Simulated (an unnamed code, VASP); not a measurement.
## PtC (wurtzite type (invented)): VASP beside the unnamed code

Aim: how closely do two programs agree when they are given the same cell, functional and k mesh? The cell is generated by rule, not measured, and may not be a known phase. The cell is taken from a series of runs on this material, whose earlier steps may have relaxed, scaled, displaced or heated it; both programs get it as it stands.

Calculated with the unnamed code; plane waves, with VASP 6.6.1 beside it; PBEsol.

### 1. The starting structure

It takes space group P6_3mc (No. 186, hexagonal). The conventional cell has a = 3.183 Å, b = 3.183 Å, c = 5.794 Å, α = 90.00°, β = 90.00°, γ = 120.00°. Pt has 4 C at 2.01 to 2.08 Å nearest. Nearest to C lie 4 Pt at 2.01 to 2.08 Å. Farther neighbours are not listed.

As a file:

```cif
data_structure
_symmetry_space_group_name_H-M 'P 1'
_symmetry_Int_Tables_number 1
_cell_length_a 3.1827
_cell_length_b 3.1827
_cell_length_c 5.7937
_cell_angle_alpha 90.000
_cell_angle_beta 90.000
_cell_angle_gamma 120.000
_cell_volume 50.83
loop_
_atom_site_label
_atom_site_type_symbol
_atom_site_fract_x
_atom_site_fract_y
_atom_site_fract_z
_atom_site_occupancy
Pt1 Pt 0.33333 0.66667 0.00757 1
Pt2 Pt 0.66667 0.33333 0.50757 1
C3 C 0.33333 0.66667 0.36743 1
C4 C 0.66667 0.33333 0.86743 1
```

### 2. VASP: relaxation of cell and atoms, PBEsol

The relaxed volume is the usual yardstick between codes: in a stiff, nearly cubic crystal its relative difference is about their pressure difference at one cell divided by the bulk modulus.

Lines of VASP's logs that name or quote its potential files are left out.

Input file INCAR:

```
SYSTEM = PtC
PREC = Accurate
ENCUT = 600
EDIFF = 1E-07
NELM = 120
ISMEAR = 0
SIGMA = 0.1
LREAL = .FALSE.
ALGO = Normal
GGA = PS
NBANDS = 20
LASPH = .TRUE.
LORBIT = 11
LWAVE = .FALSE.
LCHARG = .FALSE.
ISIF = 3
IBRION = 2
NSW = 80
EDIFFG = -0.005
GGA_COMPAT = .FALSE.
NELMIN = 4
```

Input file POSCAR:

```
PtC
1.0
    3.1827240000      0.0000000000      0.0000000000
   -1.5913620000      2.7563200000      0.0000000000
    0.0000000000      0.0000000000      5.7936860000
Pt C
2 2
Direct
    0.3333335147      0.6666666667      0.0075710006
    0.6666668481      0.3333333333      0.5075710006
    0.3333335147      0.6666666667      0.3674289563
    0.6666668481      0.3333333333      0.8674289563
```

Input file KPOINTS:

```
Automatic mesh
0
Gamma
15 15 8
0 0 0
```

Potentials, in the order of the species: Pt and C (PBE family, release 64).

Started as:

```bash
mpirun -np 1 vasp_std
```

Numbers of over 12 decimals in the logs are rounded to 6 here.

Output:

```text
[banner, memory and clock lines left out]
running    1 mpi-ranks, on    1 nodes
 distrk:  each k-point on    1 cores,    1 groups
 distr:  one band on    1 cores,    1 groups

 POSCAR found type information on POSCAR PtC
 POSCAR found :  2 types and       4 ions
|                                                                             |
|               ----> ADVICE to this user running VASP <----                  |
|                                                                             |
|     You enforced a specific xc type in the INCAR file but a different       |
|     [... a line on the potential file left out ...]
|     I HOPE YOU KNOW WHAT YOU ARE DOING!                                     |
|                                                                             |

 LDA part: xc-table for (Slater+PW92), standard interpolation
 POSCAR, INCAR and KPOINTS ok, starting setup
 FFT: planning ... GRIDC
 FFT: planning ... GRID_SOFT
 FFT: planning ... GRID
 WAVECAR not read
 entering main loop
       N       E                     dE             d eps       ncg     rms          rms(c)
DAV:   1     0.155755135227E+03    0.15576E+03   -0.15655E+04  5400   0.149E+03
DAV:   2    -0.253644906650E+02   -0.18112E+03   -0.17286E+03  6060   0.293E+02
DAV:   3    -0.336501837502E+02   -0.82857E+01   -0.81151E+01  6396   0.608E+01
DAV:   4    -0.337674684454E+02   -0.11728E+00   -0.11715E+00  6076   0.794E+00
DAV:   5    -0.337690470377E+02   -0.15786E-02   -0.15784E-02  6380   0.902E-01    0.319E+01
DAV:   6    -0.300067395203E+02    0.37623E+01   -0.19303E+01  5872   0.378E+01    0.121E+01
DAV:   7    -0.295632265095E+02    0.44351E+00   -0.29606E+00  5612   0.160E+01    0.806E+00
DAV:   8    -0.295076204805E+02    0.55606E-01   -0.25206E-01  5864   0.336E+00    0.148E+00
DAV:   9    -0.294932077159E+02    0.14413E-01   -0.28094E-02  6136   0.152E+00    0.317E-01
DAV:  10    -0.294935169904E+02   -0.30927E-03   -0.61089E-03  6132   0.523E-01    0.841E-02
DAV:  11    -0.294935178215E+02   -0.83114E-06   -0.15766E-04  6116   0.100E-01    0.308E-02
DAV:  12    -0.294935007702E+02    0.17051E-04   -0.34824E-05  6496   0.505E-02    0.151E-02
DAV:  13    -0.294935002632E+02    0.50697E-06   -0.58017E-06  6116   0.177E-02    0.253E-03
DAV:  14    -0.294935002527E+02    0.10454E-07   -0.90372E-08  4064   0.245E-03
   1 F= -.29493500E+02 E0= -.29489073E+02  d E =-.294935E+02
[...]
2 F= -.29493555E+02 E0= -.29489236E+02  d E =-.545225E-04
[...]
3 F= -.29493988E+02 E0= -.29489613E+02  d E =-.487534E-03
[...]
4 F= -.29494047E+02 E0= -.29489729E+02  d E =-.589291E-04
[...]
5 F= -.29494076E+02 E0= -.29489736E+02  d E =-.877398E-04
[...]
6 F= -.29494096E+02 E0= -.29489768E+02  d E =-.204938E-04
 trial-energy change:   -0.000020  1 .order   -0.000021   -0.000028   -0.000014
 step:   1.6277(harm=  1.6277)  dis= 0.00066  next Energy=   -29.494103 (dE=-0.272E-04)
 bond charge predicted
       N       E                     dE             d eps       ncg     rms          rms(c)
DAV:   1    -0.294941389973E+02   -0.42937E-04   -0.28221E-03  5412   0.351E-01    0.296E-02
DAV:   2    -0.294941109898E+02    0.28008E-04   -0.69016E-05  6568   0.618E-02    0.136E-02
DAV:   3    -0.294941018577E+02    0.91322E-05   -0.22891E-05  6136   0.316E-02    0.545E-03
DAV:   4    -0.294941019019E+02   -0.44279E-07   -0.20451E-06  6192   0.861E-03    0.267E-03
DAV:   5    -0.294941018657E+02    0.36232E-07   -0.65561E-08  2876   0.208E-03
   7 F= -.29494102E+02 E0= -.29489784E+02  d E =-.263389E-04
 curvature:  -0.95 expect dE=-0.137E-05 dE for cont linesearch -0.439E-08
 trial: gam= 0.03178 g(F)=  0.262E-06 g(S)=  0.118E-05 ort =-0.425E-06 (trialstep = 0.995E+00)
 search vector abs. value=  0.146E-05
 reached required accuracy - stopping structural energy minimisation
```

Parts of OUTCAR (step 2):

```text
ion  position               nearest neighbor table
   1  0.333  0.667  0.008-   4 2.01   4 2.01   4 2.01   3 2.08   2 3.43   2 3.43   2 3.43   2 3.43
                             2 3.43   2 3.43
   2  0.667  0.333  0.508-   3 2.01   3 2.01   3 2.01   4 2.08   1 3.43   1 3.43   1 3.43   1 3.43
                             1 3.43   1 3.43
   3  0.333  0.667  0.367-   2 2.01   2 2.01   2 2.01   1 2.08
   4  0.667  0.333  0.867-   1 2.01   1 2.01   1 2.01   2 2.08

  LATTYP: Found a hexagonal cell.
 ALAT       =     3.1827240000
 C/A-ratio  =     1.8203545139

 Subroutine GETGRP returns: Found 12 space group operations
 (whereof  6 operations were pure point group operations)

The static configuration has the point symmetry C_3v.
 The point group associated with its full space group is C_6v.

 Found    135 irreducible k-points:

   k-points           NKPTS =    135   k-points in BZ     NKDIM =    135   number of bands    NBANDS=     20

   dimension x,y,z NGX =    28 NGY =   28 NGZ =   48
   dimension x,y,z NGXF=    56 NGYF=   56 NGZF=   96

   ENCUT  =  600.0 eV  44.10 Ry    6.64 a.u.   6.36  6.36 11.57*2*pi/ulx,y,z

   NELECT =      28.0000    total number of electrons

 k-points in reciprocal lattice and weights: Automatic mesh
   0.00000000  0.00000000  0.00000000       0.001
   0.06666667  0.00000000  0.00000000       0.003
   0.13333333  0.00000000  0.00000000       0.003
   0.20000000  0.00000000  0.00000000       0.003
   0.26666667  0.00000000  0.00000000       0.003
   0.33333333  0.00000000  0.00000000       0.003
   0.40000000 -0.00000000  0.00000000       0.003
   0.46666667 -0.00000000  0.00000000       0.003
   0.06666667  0.06666667  0.00000000       0.003
[...]
0.33333333  0.26666667  0.50000000       0.007
   0.33333333  0.33333333  0.50000000       0.001

 average (electrostatic) potential at core
       1 -66.5564       2 -66.5564       3 -47.7273       4 -47.7273

 E-fermi :   8.7790

 k-point     1 :       0.0000    0.0000    0.0000
  band No.  band energies     occupation
    ...
      9       4.6040      2.00000
     10       4.6040      2.00000
     11       5.4044      2.00000
     12       5.4044      2.00000
     13       6.0375      2.00000
     14      11.4134      0.00000
     15      11.4942      0.00000
     16      11.4942      0.00000
     17      13.3496      0.00000
     18      13.6968      0.00000
    ...

 k-point     2 :       0.0667    0.0000    0.0000
  band No.  band energies     occupation
    ...
      9       4.5253      2.00000
     10       4.5901      2.00000
     11       5.4112      2.00000
     12       5.4114      2.00000
     13       6.0321      2.00000
     14      11.3012      0.00000
     15      11.4192      0.00000
     16      11.5977      0.00000
     17      13.1843      0.00000
     18      13.6658      0.00000
    ...

 k-point     3 :       0.1333    0.0000    0.0000
  band No.  band energies     occupation
    ...
      9       4.3169      2.00000
     10       4.5748      2.00000
     11       5.3802      2.00000
     12       5.4279      2.00000
     13       6.0626      2.00000
     14      10.7795      0.00000
     15      11.1920      0.00000
     16      12.0941      0.00000
     17      12.7790      0.00000
     18      13.5211      0.00000
    ...

  Total       -0.0033077     -0.0033077     -0.0087337      0.0000000      0.0000000      0.0000000
  in kB       -0.1040067     -0.1040067     -0.2746211      0.0000000      0.0000000      0.0000000
  external PRESSURE =      -0.1608782 kB  Pullay stress =       0.0000000 kB

  energy-cutoff  :      600.00
  volume of cell :       50.95
      direct lattice vectors                 reciprocal lattice vectors
     3.181248052 -0.000000000 -0.000000000     0.314342039  0.181485450 -0.000000000
    -1.590624026  2.755041791  0.000000000     0.000000000  0.362970901 -0.000000000
     0.000000000  0.000000000  5.813629495     0.000000000  0.000000000  0.172009586

 POSITION                                       TOTAL-FORCE (eV/Angst)
 -----------------------------------------------------------------------------------
      0.00000      1.83669      0.04319         0.000000     -0.000000      0.001166
      1.59062      0.91835      2.95000        -0.000000      0.000000      0.001166
      0.00000      1.83669      2.13693         0.000000     -0.000000     -0.001166
      1.59062      0.91835      5.04374        -0.000000      0.000000     -0.001166
 -----------------------------------------------------------------------------------
    total drift:                               -0.000299     -0.000006     -0.000131

  FREE ENERGIE OF THE ION-ELECTRON SYSTEM (eV)
  ---------------------------------------------------
  free  energy   TOTEN  =       -29.4941018657 eV

  energy  without entropy=      -29.4854655007  energy(sigma->0) =      -29.48978368

 reached required accuracy - stopping structural energy minimisation

 total charge
# of ion       s       p       d       tot
------------------------------------------
    1        0.795   0.761   8.075   9.630
    2        0.795   0.761   8.075   9.630
    3        0.881   1.400   0.000   2.281
    4        0.881   1.400   0.000   2.281
--------------------------------------------------
tot          3.351   4.322  16.150  23.822

[... 3 further parts left out ...]
```

### 3. The unnamed code: relaxation of cell and atoms, PBEsol

The unnamed code runs on its default PAW (the set named soft_2) files.

The same cell, functional, mesh and smearing now go to the unnamed code, which takes its cutoff from its data sets.

Input file input.yaml:

```yaml
crystal:
  lattice:
    - [3.1827244016, -2.617e-07, 0.0]
    - [-1.5913619742, 2.7563203159, 0.0]
    - [0.0, 0.0, 5.7936861678]
  atoms:
    - { symbol: Pt, position: [0.3333333333, 0.6666666667, 0.0075710693] }
    - { symbol: Pt, position: [0.6666666667, 0.3333333333, 0.5075710693] }
    - { symbol: C, position: [0.3333333333, 0.6666666667, 0.3674289307] }
    - { symbol: C, position: [0.6666666667, 0.3333333333, 0.8674289307] }
kpoints:
  mp_grid: { grid: [15, 15, 8] }
hamiltonian:
  xc: pbesol
scf:
  occupations: { method: gaussian, width: 0.1 }
output:
  forces: true
  stress: true
  eigenvalues: true
  write_density: true
  write_potential: true
  elf: true
  volumetric_format: npy
relax:
  adjacent_minimum: "off"
  f_tol: 0.005
  max_steps: 80
  cell: { stress_tol: 0.05 }
```

Started as:

```bash
dft run input.yaml --threads 2 --pin off --max-ram 5120MiB --backend cpu --events-out ev --progress --plain --runs-dir out
```

Output:

```text
Engine: dft, x86_64-unknown-linux-gnu
Pseudopotentials: kind: paw
Pseudopotential: Pt, paw, valence charge 18, recommended cutoff 420 eV (normal), Pt.paw
Pseudopotential: C, paw, valence charge 4, recommended cutoff 420 eV (normal), C.paw
Functional definition: PBEsol
  exchange = pbesol_x
  correlation = pbesol_c
Crystal: 4 atoms, lattice volume = 50.826 Å³
Basis set: ecut = 420 eV, 991 PW (Γ), exchange–correlation on 48×48×80 points (8 copies of the dense FFT grid, shifted against one another)
Bands: 27, of which v1, the nominal top of the filled ones, is band 22 counted from 1 (21 counted from 0)
Symmetry: 12 space group operations
Space group: P63mc (ITA 186), of the structure as read, at distance tolerance 3.7e-5 Å
k-points: 135 of 1800 (time reversal used)
Non-local potential: Pt, projectors of the file, l = 0: 3, l = 1: 2, l = 2: 2, l = 3: 1
Non-local potential: C, projectors of the file, l = 0: 2, l = 1: 2, l = 2: 1
PAW form: soft (Blöchl's): semilocal exchange-correlation on the pseudo side does not see the compensation charge
PAW frozen core: Pt, regenerated for the run's functional, and the local potential with it (the file was generated under x = pbe(κ = 0.804, μ = 0.219515), c = pbe(β = 0.066725))
PAW frozen core: C, regenerated for the run's functional, and the local potential with it (the file was generated under x = pbe(κ = 0.804, μ = 0.219515), c = pbe(β = 0.066725))
PAW one-centre angular grid: Pt, 590 points (default); XC on 64 Gauss nodes
PAW one-centre angular grid: C, 110 points (default); XC on 64 Gauss nodes
Initial density: superposition of atomic densities (neutral atoms: chi_scale 0, normalization atom), corrected by the library's trained network
Initial wavefunctions: pseudopotential atomic-orbital guess
Functional: x = pbesol(κ = 0.804, μ = 0.123457), c = pbesol(β = 0.046)
SCF iter   1: F=—  HF=-25257.326538 eV  |F-HF|=—  |Δ(HF+E_count)|=         —  Δρ=1.08e-2  dr2=4.98e-2  ethr=1.77e-3  ⟨swp⟩=5.4  Hψ=14182  notcnv=0
preconditioner: auto → Kerker (q_TF=auto, 2.664 Å⁻¹)  [metal: Δε(μ)=0.015 eV  Ē_g=8.882 eV  σ=0.100 eV  W_gap=0.08  n_scr=22 (ndim 8)  ℏωp=27.6 eV  f_vac=0.002  D(μ)=1.78/eV (n_scr^D=10)]
SCF iter   2: F=—  HF=-25257.314316 eV  |F-HF|=—  |Δ(HF+E_count)|=   1.22e-2  Δρ=5.40e-3  dr2=1.32e-2  ethr=1.13e-4  ⟨swp⟩=1.6  Hψ=5862  notcnv=0
SCF iter   3: F=—  HF=-25257.310128 eV  |F-HF|=—  |Δ(HF+E_count)|=   4.19e-3  Δρ=9.82e-4  dr2=5.80e-4  ethr=3.00e-5  ⟨swp⟩=2.0  Hψ=5306  notcnv=0
SCF iter   4: F=—  HF=-25257.310109 eV  |F-HF|=—  |Δ(HF+E_count)|=   1.92e-5  Δρ=2.66e-4  dr2=3.80e-5  ethr=1.32e-6  ⟨swp⟩=2.1  Hψ=5077  notcnv=0
SCF iter   5: F=—  HF=-25257.310109 eV  |F-HF|=—  |Δ(HF+E_count)|=   3.91e-7  Δρ=5.74e-5  dr2=1.91e-6  ethr=8.65e-8  ⟨swp⟩=2.4  Hψ=5488  notcnv=0  defer=2
SCF iter   6: F=—  HF=-25257.310110 eV  |F-HF|=—  |Δ(HF+E_count)|=   5.79e-7  Δρ=1.74e-5  dr2=1.56e-7  ethr=4.35e-9  ⟨swp⟩=2.0  Hψ=5247  notcnv=0  defer=2
SCF iter   7: F=-25257.310110 eV  HF=-25257.310110 eV  |F-HF|=1.57e-9  |Δ(HF+E_count)|=   2.70e-8  Δρ=4.11e-6  dr2=8.80e-9  ethr=2.27e-10  ⟨swp⟩=9.2  Hψ=21743  notcnv=0
SCF 1 converged in 7 iterations: F = -25257.310110 eV  dr2 = 8.80e-9
  greatest PAW one-centre occupation: 1.000 electrons in one spin orbital (limit 2), on the Pt atom at site 0 (counted from 0), in its partial waves of l = 0
relax step   1: F+E_penalty+E_count = -25257.31010995 eV  Δ(F+E_penalty+E_count) = +0.000e0 eV  max|allowed force component| = 7.356e-2 eV/Å  Δτ_max = 0.0000 Å  P = +0.166 GPa  Ω = 50.826 Å³  (7 SCF iters, dr2 threshold 1.00e-7 eV, accepted)
[...]
relax step   4: F+E_penalty+E_count = -25257.31077166 eV  Δ(F+E_penalty+E_count) = +6.417e-5 eV  max|allowed force component| = 2.238e-4 eV/Å  Δτ_max = 0.0001 Å  P = -0.082 GPa  Ω = 50.901 Å³  energy of the carried Pulay correction = -1.146e-4 eV  (6 SCF iters, dr2 threshold 1.47e-7 eV, accepted)
[...]
relax step   5: F+E_penalty+E_count = -25257.31080395 eV  Δ(F+E_penalty+E_count) = -3.229e-5 eV  max|allowed force component| = 3.220e-5 eV/Å  Δτ_max = 0.0001 Å  P = -0.000 GPa  Ω = 50.883 Å³  energy of the carried Pulay correction = -8.715e-5 eV  (6 SCF iters, accepted)
[...]
relax step   6: F+E_penalty+E_count = -25257.31090282 eV  Δ(F+E_penalty+E_count) = -9.887e-5 eV  max|allowed force component| = 3.197e-5 eV/Å  Δτ_max = 0.0000 Å  P = +0.001 GPa  Ω = 50.883 Å³  stress off target by 9.31e-3 GPa  SCF on the basis re-selected at this cell (its energy is not comparable with the rows above)  (7 SCF iters)
basis re-selected at this cell: Δ(F+E_penalty+E_count) = -9.887e-5 eV, ΔP = +0.001 GPa vs the last step (what re-selecting the basis moved, of the pressure what is left beyond the Pulay correction that the steps carried, after the strain that the cell walked since its last selection, with what the two solves' SCF thresholds leave and, on support functions, any second-order correction that the steps lacked; it is no m [...]
SCF converged after 7 iterations
Free energy (F): -25257.310903 eV
Harris-Foulkes:  -25257.310903 eV  (|F-HF|=7.28e-12)
Internal energy: -25257.302341 eV  (E = F + TS)
E sigma→0 (E₀):  -25257.306622 eV
Entropy (-TS):   -0.008562 eV (-2.141 meV/atom)
Fermi energy:    16.767349 eV
--- Per-component energies (eV) ---
  E_band       = -478.525721
  E_kinetic    = 1444.639641
  E_local      = -4065.378281  (includes V_loc(G=0)·N_el)
  E_nonlocal   = 457.485943
  E_hartree    = 1500.269174
  E_xc         = -614.231988
  E_vxc        = -721.016152  (∫ρ·V_xc dr)
  E_paw        = -18821.781449  (= ΣΔE_a)
  E_vpaw       = -594.795645  (= ΣTr[D̂ρ^β])
  E_aug_tail   = 0.000426  (compensation charges beyond the density's cutoff)
  E_ewald      = -5158.921971
  E_core_change = 0.616163  (= ΣΔE_core)
  E_smearing   = -0.008562  (= −TS)
  E_closure    = 0.000000  (closes the sum)
  Σ components = -25257.310903   (vs F -25257.310903, Δ=0.00e0)
--- Forces (eV/Å), atoms counted from 1 ---
  atom   1  Pt    -0.00000000     0.00000000     0.00003200
  atom   2  Pt    -0.00000000    -0.00000000     0.00003200
  atom   3  C      0.00000000    -0.00000000    -0.00003194
  atom   4  C     -0.00000000     0.00000000    -0.00003194
  max |Σ_I F_I| component: 1.19e-7 eV/Å
--- Stress (GPa, compression-positive) ---
       -0.003779      -0.000000      -0.000000
       -0.000000      -0.003779      -0.000000
       -0.000000      -0.000000       0.009305
  P = ⅓ Tr σ = 0.0006 GPa (0.006 kbar)
--- Band table (eV; the first three rows and the last of 135) ---
  k-point 0: bands = [... 18 lower, 13.3773, 13.3773, 14.0305, 19.3914, 19.5039, 19.5039, 21.3256, 21.7042, ... 1 higher]
  k-point 1: bands = [... 18 lower, 13.3532, 13.3532, 14.3400, 19.3285, 19.5684, 19.5684, 21.3251, 21.5979, ... 1 higher]
  k-point 2: bands = [... 18 lower, 13.2803, 13.2803, 15.1441, 19.0394, 19.7590, 19.7590, 21.3062, 21.3062, ... 1 higher]
  k-point 134: bands = [... 18 lower, 13.7709, 13.7709, 15.3426, 15.3426, 16.4186, 16.4186, 18.3255, 18.3255, ... 1 higher]
--- Relaxed structure (5 steps of the walk, 5 accepted, 1 SCFs on fresh bases) ---
  F+E_penalty+E_count = -25257.31090282 eV   max|allowed force component| = 3.197e-5 eV/Å   (the final SCF, on the basis selected at the relaxed cell)
  cell:  # Å, volume = 50.8826 Å³
    - [3.179451, -2.6140839951900776e-7, 0]
    - [-1.589725, 2.753485, 1.098067852454382e-19]
    - [0, 2.3080991318101717e-19, 5.812119]
  atoms:
    - { symbol: Pt, position: [0.333333, 0.666667, 0.007235] }
    - { symbol: Pt, position: [0.666667, 0.333333, 0.507235] }
    - { symbol: C, position: [0.333333, 0.666667, 0.367765] }
    - { symbol: C, position: [0.666667, 0.333333, 0.867765] }
```

The job ended after 41 s (2 threads of Intel Xeon Platinum 8259CL at 2.50GHz (Skylake/Cascade Lake), shared host).

### 4. Comparison

Known differences besides the potentials themselves: the data sets hold 44 valence electrons in the unnamed code (on its default PAW (the set named soft_2) files) and 28 in VASP; the cutoff is 420 eV in the unnamed code and 600 eV in VASP; the unnamed code makes its cores anew for this functional, VASP keeps those of its PBE data sets; the unnamed code adds a Pulay correction to the stress that steers its cell, VASP none. Total energies have different zeros and are not compared.

Both answers:

| quantity | unnamed code | VASP | difference |
| --- | --- | --- | --- |
| volume (Å³) | 50.88 | 50.95 | -0.14 % |
| edge a after relaxation, in the typed setting (Å) | 3.179 | 3.181 | -0.05 % |
| edge c after relaxation, in the typed setting (Å) | 5.812 | 5.814 | -0.03 % |

### 5. What came out

| Property | Result |
| --- | --- |
| difference in volume (relaxation of cell and atoms, PBEsol) | -0.14 % |

In words: The difference in volume is -0.14 % (relaxation of cell and atoms, PBEsol), within the 1.2 % picked in this series as the mark of a large difference, as far as the stopping tolerances let one tell. The data sets hold unlike numbers of valence electrons (44 in the unnamed code and 28 in VASP), so part of the differences may come from the potentials. How closely two codes agree says nothing of how well the functional describes the real material.

[Lines on the potential files, build, host, timing and source positions are cut from VASP's logs without a mark.]

[Logs are printed without paths, hosts, clocks, repeated set-up lines and the standing remarks that a program may print on its own settings, such as how far it seeks lower states.]

[Hosts, paths, dates, database ids (printed as entryN), source tags and the programs' standing remarks are cut or masked in the printed files.]

[VASP runs that did not converge can be left out without a line of their own.]
